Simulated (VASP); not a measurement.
# Nb3In (P1) in VASP: single point with PBE

Aim: the single point of Nb3In with PBE.

Program: VASP 6.6.1. These are calculated values, not measurements. Logs are shortened: lines on timing, memory, paths and dates and some standing lists are left out, and cuts for length are marked.

## Step 1: The cell of the first run

The typed cell holds 8 atoms: a = 5.140 Å, b = 5.293 Å, c = 5.235 Å, α = 89.19°, β = 89.98°, γ = 90.36°.

## Step 2: Single point, PBE

INCAR

```
SYSTEM = Nb3In
ALGO = Normal
EDIFF = 1E-6
ENCUT = 500
GGA = PE
GGA_COMPAT = .False.
ISIF = 2
ISMEAR = -1
LASPH = .True.
LCHARG = .True.
LELF = .True.
LREAL = .False.
LVHAR = .True.
LWAVE = .False.
NBANDS = 62
NELM = 120
PREC = Accurate
SIGMA = 0.1
```

KPOINTS

```
Automatic mesh
0
Gamma
  4 4 4
  0 0.5 0.5
```

POSCAR

```
Nb3In
1.0
    5.1397960000     -0.0162020000      0.0010290000
   -0.0162020000      5.2931290000      0.0370730000
    0.0010290000      0.0370730000      5.2351960000
Nb In
6 2
Direct
    0.2652840000      0.9882880000      0.5101150000
    0.4900730000      0.7361020000      0.0128690000
    0.7516870000      0.9839600000      0.4974640000
    0.4979520000      0.2470770000      0.0033520000
    0.9904620000      0.4923860000      0.7524610000
    0.9940630000      0.5093910000      0.2370040000
    0.9924030000      0.0104970000      0.0081730000
    0.5018590000      0.5016010000      0.5044090000
```

Potentials or basis: VASP PAW PBE potentials, release 64 (Nb_sv, In_d).

Started as:

```
$ cat potpaw_PBE.64/Nb_sv/POTCAR potpaw_PBE.64/In_d/POTCAR > POTCAR
$ mpirun -np 1 vasp_std > vasp.out
```

OUTCAR:

```text
SYSTEM = Nb3In
   EDIFF = 1E-6
   ENCUT = 500
   GGA = PE
   ISIF = 2
   ISMEAR = -1
   LASPH = .True.
   LREAL = .False.
   NELM = 120
   PREC = Accurate

 ion  position               nearest neighbor table
   1  0.265  0.988  0.510-   3 2.50   3 2.64   8 2.86   7 2.96   8 2.97   7 2.98
   2  0.490  0.736  0.013-   4 2.59   4 2.70   8 2.84   7 2.95   8 2.95   7 2.95   6 3.04
   3  0.752  0.984  0.497-   1 2.50   1 2.64   7 2.85   8 2.85   7 2.95   8 3.03
   4  0.498  0.247  0.003-   2 2.59   2 2.70   7 2.84   7 2.88   8 2.92   8 2.97
   5  0.990  0.492  0.752-   6 2.54   6 2.70   8 2.83   7 2.86   8 2.93   7 3.07
   6  0.994  0.509  0.237-   5 2.54   5 2.70   8 2.89   7 2.90   7 2.92   8 2.96   2 3.04
   7  0.992  0.010  0.008-   4 2.84   3 2.85   5 2.86   4 2.88   6 2.90   6 2.92   2 2.95   3 2.95
                             2 2.95   1 2.96   1 2.98   5 3.07
   8  0.502  0.502  0.504-   5 2.83   2 2.84   3 2.85   1 2.86   6 2.89   4 2.92   5 2.93   2 2.95
                             6 2.96   4 2.97   1 2.97   3 3.03

  LATTYP: Found a triclinic cell.
 ALAT       =     7.3551768029
 B/A-ratio  =     0.6988032752
 C/A-ratio  =     0.7117881060
 COS(alpha) =     0.0003744227
 COS(beta)  =     0.0103975288
 COS(gamma) =     0.6943329870

  Lattice vectors:

 A1 = (  -5.1235940000,  -5.2769270000,  -0.0381020000)
 A2 = (  -5.1397960000,   0.0162020000,  -0.0010290000)
 A3 = (  -0.0010290000,  -0.0370730000,  -5.2351960000)

Analysis of symmetry for initial positions (statically):
=====================================================================
 Subroutine PRICEL returns:
 Original cell was already a primitive cell.

 Routine SETGRP: Setting up the symmetry group for a
 triclinic supercell.

 Subroutine GETGRP returns: Found  1 space group operations
 (whereof  1 operations were pure point group operations)
 out of a pool of  2 trial point group operations.

The static configuration has the point symmetry C_1 .

Analysis of symmetry for dynamics (positions and initial velocities):
=====================================================================
 Subroutine PRICEL returns:
 Original cell was already a primitive cell.

 Routine SETGRP: Setting up the symmetry group for a
 triclinic supercell.

 Subroutine GETGRP returns: Found  1 space group operations
 (whereof  1 operations were pure point group operations)
 out of a pool of  2 trial point group operations.

The dynamic configuration has the point symmetry C_1 .

 Subroutine INISYM returns: Found  1 space group operations
 (whereof  1 operations are pure point group operations),
 and found     1 'primitive' translations

----------------------------------------------------------------------------------------

                                     Primitive cell

  volume of cell :     142.4182

  direct lattice vectors                    reciprocal lattice vectors
     5.139796000 -0.016202000  0.001029000     0.194562138  0.000595842 -0.000042461
    -0.016202000  5.293129000  0.037073000     0.000595842  0.188935365 -0.001338061
     0.001029000  0.037073000  5.235196000    -0.000042461 -0.001338061  0.191024300

  length of vectors
     5.139821639  5.293283624  5.235327366     0.194563055  0.188941043  0.191028991

  position of ions in fractional coordinates (direct lattice)
     0.265284000  0.988288000  0.510115000
     0.490073000  0.736102000  0.012869000
     0.751687000  0.983960000  0.497464000
     0.497952000  0.247077000  0.003352000
     0.990462000  0.492386000  0.752461000
     0.994063000  0.509391000  0.237004000
     0.992403000  0.010497000  0.008173000
     0.501859000  0.501601000  0.504409000

  ion indices of the primitive-cell ions
   primitive index   ion index
                 1           1
                 2           2
                 3           3
                 4           4
                 5           5
                 6           6
                 7           7
                 8           8

----------------------------------------------------------------------------------------

 KPOINTS: Automatic mesh

Automatic generation of k-mesh.
 Grid dimensions read from file:
 generate k-points for:    4    4    4

 Generating k-lattice:

  Cartesian coordinates                     Fractional coordinates (reciprocal lattice)
     0.048640534  0.000148961 -0.000010615     0.250000000 -0.000000000  0.000000000
     0.000148961  0.047233841 -0.000334515    -0.000000000  0.250000000 -0.000000000
    -0.000010615 -0.000334515  0.047756075     0.000000000  0.000000000  0.250000000

  Length of vectors
     0.048640764  0.047235261  0.047757248

  Shift w.r.t. Gamma in fractional coordinates (k-lattice)
     0.000000000  0.500000000  0.500000000

 Subroutine IBZKPT returns following result:
 ===========================================

 Found     32 irreducible k-points:

 Following reciprocal coordinates:
            Coordinates               Weight
 -0.000000  0.125000  0.125000      2.000000
  0.250000  0.125000  0.125000      2.000000
  0.500000  0.125000  0.125000      2.000000
 -0.250000  0.125000  0.125000      2.000000
  0.000000  0.375000  0.125000      2.000000
  0.250000  0.375000  0.125000      2.000000
[... 16 lines left out ...]
  0.500000  0.375000  0.375000      2.000000
 -0.250000  0.375000  0.375000      2.000000
 [... further k-points ...]
   k-points           NKPTS =     32   k-points in BZ     NKDIM =     32   number of bands    NBANDS=     62
   number of dos      NEDOS =    301   number of ions     NIONS =      8
   total plane-waves  NPLWV =  64000
   dimension x,y,z NGX =    40 NGY =   40 NGZ =   40
   dimension x,y,z NGXF=    80 NGYF=   80 NGZF=   80
   ions per type =               6   2
   NGX,Y,Z   is equivalent  to a cutoff of  12.94, 12.56, 12.70 a.u.
   NGXF,Y,Z  is equivalent  to a cutoff of  25.88, 25.13, 25.40 a.u.
 SYSTEM =  Nb3In
   PREC   = accura    normal or accurate (medium, high low for compatibility)
   ISTART =      0    job   : 0-new  1-cont  2-samecut
   ICHARG =      2    charge: 1-file 2-atom 10-const
   ISPIN  =      1    spin polarized calculation?
   LNONCOLLINEAR =      F non collinear calculations
   LSORBIT =      F    spin-orbit coupling
   LASPH  =      T    aspherical Exc in radial PAW
   ENCUT  =  500.0 eV  36.75 Ry    6.06 a.u.   9.37  9.65  9.55*2*pi/ulx,y,z
   NELM   =    120;   NELMIN=  2; NELMDL= -5     # of ELM steps
   EDIFF  = 0.1E-05   stopping-criterion for ELM
   LREAL  =      F    real-space projection
   EDIFFG = 0.1E-04   stopping-criterion for IOM
   NSW    =      0    number of steps for IOM
   IBRION =     -1    ionic relax: 0-MD 1-quasi-New 2-CG
   NFREE  =      0    steps in history (QN), initial steepest desc. (CG)
   ISIF   =      2    stress and relaxation
   ISYM   =      2    0-nonsym 1-usesym 2-fastsym
   POTIM  = 0.5000    time-step for ionic-motion
   TEBEG  =    0.0;   TEEND  =   0.0 temperature during run
   PSTRESS=    0.0 pullay stress
   NELECT =     104.0000    total number of electrons
   NUPDOWN=      -1.0000    fix difference up-down
   EMIN   =  10.00;   EMAX   =-10.00  energy-range for DOS
   EFERMI =   0.00;   METHOD = LEGACY
   ISMEAR =    -1;   SIGMA  =   0.10  broadening in eV -4-tet -1-fermi 0-gaus
   EFERMI_NEDOS =   21; number of points for ismear=-14 and -15
   IALGO  =     38    algorithm
   IMIX   =      4    mixing-type and parameters
     AMIX     =   0.40;   BMIX     =  1.00
     AMIX_MAG =   1.60;   BMIX_MAG =  1.00
  volume/ion in A,a.u.               =      17.80       120.14
  Fermi-wavevector in a.u.,A,eV,Ry     =   1.474226  2.785883 29.570121  2.173343
  Thomas-Fermi vector in A             =   2.589023
   LORBIT       =      0    0 simple, 1 ext, 2 COOP (PROOUT), +10 PAW based schemes
   GGA     = PE    functional components
   LHFCALC =     F    Hartree Fock is set to
   AEXX    =    0.0000 exact exchange contribution
   IVDW    =     0    specifies the selected vdW correction
   LEPSILON=     F    determine dielectric tensor
   LRPA    =     F    only Hartree local field effects (RPA)
 non-spin polarized calculation
  energy-cutoff  :      500.00
  volume of cell :      142.42
 maximum number of plane-waves:      3634
 NGX is ok and might be reduce to    40
   NGX = 19   NGY = 19   NGZ = 19

 number of electron     104.0000009 magnetization

 Free energy of the ion-electron system (eV)
  ---------------------------------------------------
  ext. energy  EPLUGINS =         0.00000000
  ---------------------------------------------------
  free energy    TOTEN  =       -65.93927659 eV

  energy without entropy =      -65.60021224  energy(sigma->0) =      -65.76974442

 E-fermi :  11.6205     XC(G=0): -12.4715

 val. band max:       11.6047761618   @ k =   0.0000   0.3750   0.3750
 cond. band min:      11.6209017541   @ k =  -0.0000  -0.3750   0.3750
 fundamental gap:      0.0161255923
 Fermi energy:        11.6204604649

 k-point     1 :      -0.0000    0.1250    0.1250
  band No.  band energies     occupation
      1     -43.0282      2.00000
      2     -42.9094      2.00000
      3     -42.8497      2.00000
      4     -42.6777      2.00000
      5     -42.6468      2.00000
      6     -42.6206      2.00000
[... 54 lines left out ...]
     61      15.3851      0.00000
     62      15.4059      0.00000

 k-point     2 :       0.2500    0.1250    0.1250
  band No.  band energies     occupation
      1     -42.9863      2.00000
      2     -42.8978      2.00000
      3     -42.8605      2.00000
      4     -42.7236      2.00000
      5     -42.6460      2.00000
      6     -42.6214      2.00000
[... 54 lines left out ...]
     61      15.0817      0.00000
     62      15.1805      0.00000

 k-point     3 :       0.5000    0.1250    0.1250
  band No.  band energies     occupation
      1     -42.9162      2.00000
      2     -42.8938      2.00000
      3     -42.8619      2.00000
      4     -42.7992      2.00000
      5     -42.6452      2.00000
      6     -42.6225      2.00000
[... 1354 lines left out ...]
     61      14.2935      0.00000
     62      14.3518      0.00000

 k-point    24 :      -0.2500    0.3750    0.3750
  band No.  band energies     occupation
      1     -42.9754      2.00000
      2     -42.8472      2.00000
      3     -42.8023      2.00000
      4     -42.7253      2.00000
      5     -42.7067      2.00000
      6     -42.6842      2.00000
[... 54 lines left out ...]
     61      14.3431      0.00000
     62      14.4094      0.00000

 [... further k-points ...]

------------------------ aborting loop because EDIFF is reached ----------------------------------------

  FORCE on cell =-STRESS in cart. coord.  units (eV):
  Direction    XX          YY          ZZ          XY          YZ          ZX
  --------------------------------------------------------------------------------------
  -------------------------------------------------------------------------------------
  Total       10.9011949      8.9615445      9.1637220     -0.0184668     -1.8314529     -0.2588402
  in kB      122.6363261    100.8156362    103.0900935     -0.2077483    -20.6034901     -2.9119021
  external PRESSURE =     108.8473519 kB  Pullay stress =       0.0000000 kB

 VOLUME and BASIS-vectors are now :
 -----------------------------------------------------------------------------
  energy-cutoff  :      500.00
  volume of cell :      142.42
      direct lattice vectors                 reciprocal lattice vectors
     5.139796000 -0.016202000  0.001029000     0.194562138  0.000595842 -0.000042461
    -0.016202000  5.293129000  0.037073000     0.000595842  0.188935365 -0.001338061
     0.001029000  0.037073000  5.235196000    -0.000042461 -0.001338061  0.191024300

 POSITION                                       TOTAL-FORCE (eV/Angst)
 -----------------------------------------------------------------------------------
      1.34802      5.24575      2.70746        -0.825396      0.499346     -0.130285
      2.50696      3.88882      0.09517         0.072870      0.501964     -0.598793
      3.84809      5.21449      2.64157         0.080994      0.559055      0.327211
      2.55537      1.29987      0.02722         0.080152     -0.065242      0.011863
      5.08357      2.61811      3.95855         0.445558      0.312588     -0.024519
      5.10127      2.68895      1.26067         0.398475     -0.250977      0.649770
      5.10059      0.03979      0.04420         0.268277     -0.642764     -0.349053
      2.57184      2.66561      2.65979        -0.520930     -0.913970      0.113805
 -----------------------------------------------------------------------------------
    total drift:                                0.000644      0.000138     -0.000093

  FREE ENERGIE OF THE ION-ELECTRON SYSTEM (eV)
  ---------------------------------------------------
  free  energy   TOTEN  =       -65.9392765895 eV

  energy  without entropy=      -65.6002122428  energy(sigma->0) =      -65.76974442
```

Wall time 6.7 min (1 thread of Oxide Virtual Turin-like, shared host); peak memory 0.32 GiB.

What came out:

| Quantity | Value |
| --- | --- |
| Free energy | -65.9393 eV |
| Pressure | 10.9 GPa |
| Largest force | 1.058 eV/Å |
| Band gap on the k mesh | zero (bands 52 and 53 overlap by 0.34 eV) |

Forces in eV/Å, atoms in the order of the input:
```
Nb  -0.825  0.499 -0.130
Nb   0.073  0.502 -0.599
Nb   0.081  0.559  0.327
Nb   0.080 -0.065  0.012
Nb   0.446  0.313 -0.025
Nb   0.398 -0.251  0.650
In   0.268 -0.643 -0.349
In  -0.521 -0.914  0.114
```

Levels at points of the mesh, in eV from the Fermi level:
```
           k point  band 48  band 49  band 50  band 51  band 52  band 53  band 54  band 55  band 56  band 57
(0.00, 0.12, 0.12)    -1.59    -1.35    -0.49    -0.35    -0.25    -0.05     0.17     2.12     2.34     2.42
```

Caveat: the cell stands under pressure; spin-orbit coupling is left out, which moves the levels of the heavy elements; forces of over 1 eV/Å act on the atoms, so gaps and moduli don't describe the material at rest.
